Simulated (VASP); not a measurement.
Consider the following.

```
CELL_PARAMETERS angstrom
      1.66063     0.95877     6.69483
     -1.66063     0.95877     6.69483
      0.00000    -1.91753     6.69483
ATOMIC_POSITIONS crystal
  Mo 0.66679 0.66679 0.66679
  Se 0.41583 0.41583 0.41583
  Se 0.25105 0.25105 0.25105
```

Computed with r2SCAN meta-GGA, VASP's PBE PAW potentials (set 64) (plane waves; VASP). Settings: 400 eV cut-off, 9×9×9 Γ-centred mesh, tetrahedra with Blöchl corrections, potentials Mo_sv Se.

The cores are frozen, which limits the accuracy of field gradients.

Q: Give the principal components of the electric field gradient (V/Å²) and the asymmetry η at each nucleus.

A: 
```csv
atom,Vxx,Vyy,Vzz,η
Mo1,37.7,37.7,-75.5,0.00
Se2,53.0,53.0,-106.0,0.00
Se3,51.8,51.8,-103.7,0.00
```

The structure comes from a computed database's MoSe2 entry (R3m); how it stands against other phases isn't given here. It was relaxed first.
